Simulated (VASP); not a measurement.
Level of theory: optB86b-vdW, VASP's PBE PAW potentials (set 64) (plane waves; VASP).

VASP input:

**KPOINTS**
```
k-points along high-symmetry lines
15
Line-mode
Reciprocal
  0.000000   0.000000   0.000000 ! GAMMA
  0.500000   0.000000   0.500000 ! X

  0.500000   0.000000   0.500000 ! X
  0.625000   0.250000   0.625000 ! U

  0.375000   0.375000   0.750000 ! K
  0.000000   0.000000   0.000000 ! GAMMA

  0.000000   0.000000   0.000000 ! GAMMA
  0.500000   0.500000   0.500000 ! L

  0.500000   0.500000   0.500000 ! L
  0.500000   0.250000   0.750000 ! W

  0.500000   0.250000   0.750000 ! W
  0.500000   0.000000   0.500000 ! X
```

POSCAR:
```
HfN
2.2579860
  0.0000000000   0.9999998861   0.9999998861
  0.9999998861   0.0000000000   0.9999998861
  0.9999998861   0.9999998861   0.0000000000
Hf N
1 1
direct
  0.0000000000   0.0000000000   0.0000000000
  0.5000000000   0.5000000000   0.5000000000
```

### INCAR
```
! general
SYSTEM   = HfN
PREC     = Accurate
ENCUT    = 520
LREAL    = .FALSE.
LASPH    = .TRUE.
ICHARG   = 11

! electronic loop
EDIFF    = 1E-7
NELM     = 100
ALGO     = Normal
LMAXMIX  = 6

! smearing
ISMEAR   = 0
SIGMA    = 0.05

! functional
GGA      = MK
LUSE_VDW = .TRUE.
AGGAC    = 0.0
PARAM1   = 0.1234
PARAM2   = 1.0

! output
LWAVE    = .FALSE.
LCHARG   = .FALSE.
LORBIT   = 11
```

POTCAR, in this order: Hf_pv N (PBE.64 set). Program: vasp_std. Read from the step before: CHGCAR.

The run wrote:

OSZICAR:
```
       N       E                     dE             d eps       ncg     rms          rms(c)
DAV:   1     0.411732014596E+02    0.41173E+02   -0.82868E+03  1996   0.128E+03
DAV:   2    -0.137509936858E+02   -0.54924E+02   -0.50453E+02  2599   0.245E+02
DAV:   3    -0.162048386608E+02   -0.24538E+01   -0.23928E+01  2640   0.397E+01
DAV:   4    -0.162375917652E+02   -0.32753E-01   -0.32157E-01  2566   0.413E+00
DAV:   5    -0.162384380315E+02   -0.84627E-03   -0.84355E-03  2555   0.436E-01
DAV:   6    -0.162384621234E+02   -0.24092E-04   -0.24090E-04  2648   0.568E-02
DAV:   7    -0.162384625555E+02   -0.43202E-06   -0.43144E-06  2524   0.718E-03
DAV:   8    -0.162384625694E+02   -0.13986E-07   -0.13470E-07  1874   0.107E-03
   1 F= -.16238463E+02 E0= -.16236754E+02  d E =-.341691E-02
```

OUTCAR:
```
 val. band max:        7.8737561704   @ k =   0.0357   0.0000   0.0357

 cond. band min:       7.9443758166   @ k =   0.0000   0.0000   0.0000



 k-point     1 :       0.0000    0.0000    0.0000
  band No.  band energies     occupation
      1     -22.8613      2.00000
      2     -22.8613      2.00000
      3     -22.8613      2.00000
      4      -9.1572      2.00000
      5       5.2846      2.00000
      6       5.2846      2.00000
      7       5.2846      2.00000
      8       7.9444      0.80050
      9       7.9444      0.80049
     10       7.9444      0.80049
     11      10.1799      0.00000

 k-point     2 :       0.0357    0.0000    0.0357
  band No.  band energies     occupation
      1     -22.8741      2.00000
      2     -22.8652      2.00000
      3     -22.8652      2.00000
      4      -9.1175      2.00000
      5       5.0143      2.00000
      6       5.2247      2.00000
      7       5.2247      2.00000
      8       7.8738      1.91897
      9       8.0701      0.00014
     10       8.0701      0.00014
     11      10.2328      0.00000

 k-point     3 :       0.0714    0.0000    0.0714
  band No.  band energies     occupation
      1     -22.9114      2.00000
      2     -22.8767      2.00000
      3     -22.8767      2.00000
      4      -9.0030      2.00000
      5       4.3736      2.00000
      6       5.0768      2.00000
      7       5.0768      2.00000
      8       7.6742      2.00000
      9       8.4129      0.00000
     10       8.4129      0.00000
     11      10.3221      0.00000

 k-point     4 :       0.1071    0.0000    0.1071
  band No.  band energies     occupation
      1     -22.9698      2.00000
      2     -22.8953      2.00000
      3     -22.8953      2.00000
      4      -8.8259      2.00000
      5       3.6144      2.00000
      6       4.8988      2.00000
      7       4.8988      2.00000
      8       7.3762      2.00000
      9       8.9082      0.00000
     10       8.9082      0.00000
...
```

The density is held fixed in this step, so its total energy and stress have no physical meaning. The occupations come from filling the points of the path alone, so they don't give the true Fermi level, and the printed "val. band max" and "cond. band min" don't mark a gap. Unless said otherwise, spin-orbit coupling is left out, though it shifts the bands of the heavy elements here.

The compound is HfN in the rock salt structure. It was relaxed first. The electron count is odd and the run is not spin-polarised, which forces a metal.
